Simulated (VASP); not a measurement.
# CuH₂ClO: constrained RPA: how the levels kept from screening move one pair's Coulomb integrals

CuH₂ClO, molecule in box, 5 atoms in the cell. PBE, constrained RPA for the effective Coulomb interaction; PAW potentials O_GW, Cu_GW, Cl_GW, H_GW (PBE set).

Room added around the molecule (Å): 8; Target states: HOMO and LUMO; Empty bands asked for: 390; Cutoff of the response function (eV): 80.

## Input

INCAR.step1:
```
SYSTEM = CuH2ClO
ALGO = Normal
EDIFF = 1E-7
ENCUT = 420
GGA = PE
ISMEAR = -1
LASPH = .TRUE.
LCHARG = .FALSE.
LWAVE = .TRUE.
NELM = 150
PREC = Accurate
SIGMA = 0.02
```

INCAR.step2, as INCAR.step1 but for:
```
- NELM = 150
+ LOPTICS = .TRUE.
+ NBANDS = 403
+ NELM = 40
+ NELMIN = 12
```

INCAR.step3:
```
SYSTEM = CuH2ClO
ALGO = CRPA
ENCUT = 420
ENCUTGW = 80
GGA = PE
ISMEAR = -1
LASPH = .TRUE.
LCHARG = .FALSE.
LOCALIZED_BASIS = BLOCH
LWAVE = .FALSE.
NBANDS = 404
NTARGET_STATES = 13 14
PREC = Accurate
PRECFOCK = Fast
SIGMA = 0.02
```

INCAR.step4, as INCAR.step3 but for:
```
+ NCRPA_BANDS = 13 14
```

INCAR.step5 to INCAR.step6 change the same tag again: NCRPA_BANDS = 12 13 14 15, 11 12 13 14 15 16.

KPOINTS:
```
k-points
0
Gamma
  1 1 1
```

POSCAR:
```
CuH2ClO
1.0
   11.7100000000      0.0000000000      0.0000000000
    0.0000000000     10.4400000000      0.0000000000
    0.0000000000      0.0000000000     10.6200000000
O Cu Cl H
1 1 1 2
Direct
    0.4191716500      0.6096599700      0.4666290100
    0.5357301500      0.5003975100      0.5433804200
    0.6584457800      0.3830220300      0.6235875700
    0.3415542200      0.5878400300      0.4873069700
    0.4233219500      0.6169779700      0.3764124300
```

Commands (each step's output is kept before the next begins):
```
cat potpaw_PBE.64/O_GW/POTCAR potpaw_PBE.64/Cu_GW/POTCAR potpaw_PBE.64/Cl_GW/POTCAR potpaw_PBE.64/H_GW/POTCAR > POTCAR
cp INCAR.step1 INCAR
mpirun -np 4 vasp_std > vasp.out
cp INCAR.step2 INCAR
mpirun -np 4 vasp_std > vasp.out
cp INCAR.step3 INCAR
mpirun -np 4 vasp_std > vasp.out
rm WFULL*.tmp
cp INCAR.step4 INCAR
mpirun -np 4 vasp_std > vasp.out
rm WFULL*.tmp
cp INCAR.step5 INCAR
mpirun -np 4 vasp_std > vasp.out
rm WFULL*.tmp
cp INCAR.step6 INCAR
mpirun -np 4 vasp_std > vasp.out
```

## Result

- Smallest screened Coulomb mean in the table (eV): 6.41
- Largest (eV): 6.65

The same integrals with different levels kept from screening:

| Transitions left out of the screening | Number of target states | Screened Coulomb mean (eV) | Screened exchange between states (eV) | Bare exchange between states (eV) |
|---|---|---|---|---|
| nothing | 2 | 6.41 | 0.07 | 0.09 |
| HOMO and LUMO (bands 13 to 14) | 2 | 6.41 | 0.07 | 0.09 |
| HOMO-1 to LUMO+1 (bands 12 to 15) | 2 | 6.42 | 0.07 | 0.09 |
| HOMO-2 to LUMO+2 (bands 11 to 16) | 2 | 6.65 | 0.07 | 0.09 |

Target levels:

| Band | Energy (eV) | Occupation |
|---|---|---|
| 13 | -4.94 | 1.00 |
| 14 | -2.12 | 0.00 |

Limits: another level lies only 0.11 eV from the targets, so small changes of the settings can swap it in.

VASP 6.6.1 took 137 s on 4 cores (Intel Xeon 6975P-C (Granite Rapids)), a shared host.
